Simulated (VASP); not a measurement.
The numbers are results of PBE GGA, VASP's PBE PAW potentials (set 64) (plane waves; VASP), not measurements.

A VASP calculation is set up with these files.

KPOINTS:
```
Automatic mesh
0
Gamma
9 9 9
0 0 0
```

### POSCAR
```
Al
1
    0.0000000000     2.0250000000     2.0250000000
    2.0250000000     0.0000000000     2.0250000000
    2.0250000000     2.0250000000     0.0000000000
Al
1
Direct
  0.0000000000   0.0000000000   0.0000000000
```

### INCAR
```
SYSTEM = Al
PREC = Accurate
ENCUT = 300
EDIFF = 1E-6
NELM = 100
ALGO = Normal
LREAL = .FALSE.
LASPH = .TRUE.
ISMEAR = -1
SIGMA = 0.05
GGA = PE
LWAVE = .FALSE.
LCHARG = .FALSE.
ISIF = 2
```

POTCAR, in this order: Al (PBE.64 set). Program: vasp_std.

Output of the run:

### OUTCAR
```
 ion  position               nearest neighbor table
   1  0.000  0.000  0.000-
  LATTYP: Found a face centered cubic cell.
 ALAT       =     4.0500000000
 Subroutine PRICEL returns:
 Original cell was already a primitive cell.
 Subroutine GETGRP returns: Found 48 space group operations
The static configuration has the point symmetry O_h .
The dynamic configuration has the point symmetry O_h .
 Subroutine INISYM returns: Found 48 space group operations
 Subroutine IBZKPT returns following result:
 Found     35 irreducible k-points:

 Following reciprocal coordinates:
            Coordinates               Weight
  0.000000  0.000000  0.000000      1.000000
  0.111111  0.000000  0.000000      8.000000
  0.222222  0.000000  0.000000      8.000000
  0.333333  0.000000  0.000000      8.000000
  0.444444  0.000000  0.000000      8.000000
  0.111111  0.111111  0.000000      6.000000
  0.222222  0.111111  0.000000     24.000000
  0.333333  0.111111  0.000000     24.000000
  0.444444  0.111111  0.000000     24.000000
 -0.444444  0.111111  0.000000     24.000000
...
```

### OSZICAR
```
       N       E                     dE             d eps       ncg     rms          rms(c)
DAV:   1    -0.270341919229E+01   -0.27034E+01   -0.58552E+02   430   0.182E+02
DAV:   2    -0.372474814615E+01   -0.10213E+01   -0.90539E+00   525   0.212E+01
DAV:   3    -0.373636502741E+01   -0.11617E-01   -0.11540E-01   435   0.210E+00
DAV:   4    -0.373638889957E+01   -0.23872E-04   -0.23872E-04   490   0.100E-01
DAV:   5    -0.373638902309E+01   -0.12352E-06   -0.12244E-06   460   0.529E-03    0.135E+00
DAV:   6    -0.372381018900E+01    0.12579E-01   -0.15320E-03   430   0.272E-01    0.781E-01
DAV:   7    -0.371448826159E+01    0.93219E-02   -0.47191E-03   415   0.448E-01    0.154E-01
DAV:   8    -0.371448535729E+01    0.29043E-05   -0.24022E-05   420   0.513E-02    0.121E-02
DAV:   9    -0.371448357480E+01    0.17825E-05   -0.10780E-06   410   0.687E-03    0.892E-04
DAV:  10    -0.371448324233E+01    0.33248E-06   -0.54669E-09   195   0.771E-04
   1 F= -.37144832E+01 E0= -.37119295E+01  d E =-.510742E-02
```

OUTCAR:
```
------------------------ aborting loop because EDIFF is reached ----------------------------------------
  FORCE on cell =-STRESS in cart. coord.  units (eV):
  Direction    XX          YY          ZZ          XY          YZ          ZX
  --------------------------------------------------------------------------------------
  Total       -0.0305130     -0.0305130     -0.0305130     -0.0000000      0.0000000      0.0000000
  in kB       -2.9436824     -2.9436824     -2.9436824     -0.0000000      0.0000000      0.0000000
  external PRESSURE =      -2.9436824 kB  Pullay stress =       0.0000000 kB
  volume of cell :       16.61
      direct lattice vectors                 reciprocal lattice vectors
     0.000000000  2.025000000  2.025000000    -0.246913580  0.246913580  0.246913580
     2.025000000  0.000000000  2.025000000     0.246913580 -0.246913580  0.246913580
     2.025000000  2.025000000  0.000000000     0.246913580  0.246913580 -0.246913580
 POSITION                                       TOTAL-FORCE (eV/Angst)
 -----------------------------------------------------------------------------------
      0.00000      0.00000      0.00000         0.000000      0.000000      0.000000
 -----------------------------------------------------------------------------------
    total drift:                                0.000000     -0.000000      0.000000
  FREE ENERGIE OF THE ION-ELECTRON SYSTEM (eV)
  ---------------------------------------------------
  free  energy   TOTEN  =        -3.7144832423 eV

  energy  without entropy=       -3.7093758250  energy(sigma->0) =       -3.71192953
```
(Selected blocks of OUTCAR.)

The structure is a typed Al crystal (Fm-3m). The cell was not relaxed at this level. For a metal like Al, a 9×9×9 mesh with Fermi smearing of only 0.05 eV is coarse, so the total energy and the small pressure are not converged with k-points.
